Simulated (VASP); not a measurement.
VASP runs on ScBi (space group Fm-3m) share one base input (LDA (Ceperley-Alder, Perdew-Zunger), plane waves, VASP's LDA PAW potentials (set 64)) and change the settings named in each case.

KPOINTS:
```
Automatic mesh
0
G
8 8 8
```

**POSCAR**
```
ScBi
1
    0.0000000000     3.0777590000     3.0777590000
    3.0777590000     0.0000000000     3.0777590000
    3.0777590000     3.0777590000     0.0000000000
Sc Bi
1 1
Direct
  0.5000000000   0.5000000000   0.5000000000
  0.0000000000   0.0000000000   0.0000000000
```

**INCAR**
```
LASPH = .TRUE.   # aspherical one-centre terms
LREAL = .FALSE.
PREC = Accurate
LCHARG = .FALSE.
NELM = 100
EDIFF = 1E-6   # SCF stop (eV)
SYSTEM = ScBi
ALGO = Normal   # blocked Davidson
SIGMA = 0.2   # width (eV)
ISMEAR = 0
ISIF = 2
LWAVE = .FALSE.
LMAXMIX = 4   # l cut-off of mixed one-centre charges
ENCUT = 300
```

POTCAR, in this order: Sc_sv Bi_d (LDA.64 set). Program: vasp_std.

| change | E(σ→0) (eV/atom) | pressure (GPa) | −TS (eV) |
|---|---|---|---|
| base run | -6.3273 | -7.63 | -0.0105 |
| GGA = PS, POTCAR Sc_sv Bi_d (PBE.64 set) | -6.1350 | -5.94 | -0.0104 |
| GGA_COMPAT = .FALSE., LNONCOLLINEAR = .TRUE., LSORBIT = .TRUE., MAGMOM = 0.0 0.0 0.0 0.0 0.0 0.0, program vasp_ncl | -6.7143 | -7.65 | -0.0091 |
| KPOINTS 5×5×5 Γ-centred mesh | -6.3224 | -7.58 | -0.0099 |
 Energies of different potentials or functionals have different zeros.  Unless said otherwise, spin-orbit coupling is left out, though it shifts the bands of the heavy elements here. At 300 eV the pressure can carry a Pulay error.

Left out are runs that ran out of time, are held back, or changed the cell or the kind of run, fixed moments of cells without a moment, rows past the twelfth, gaps on odd meshes, pressures of charged cells and columns that move by less than the noise.

The structure comes from a computed database's ScBi entry (Fm-3m); how it stands against other phases isn't given here. The cell was not relaxed at this level, its lattice was scaled by up to 2.5 %.
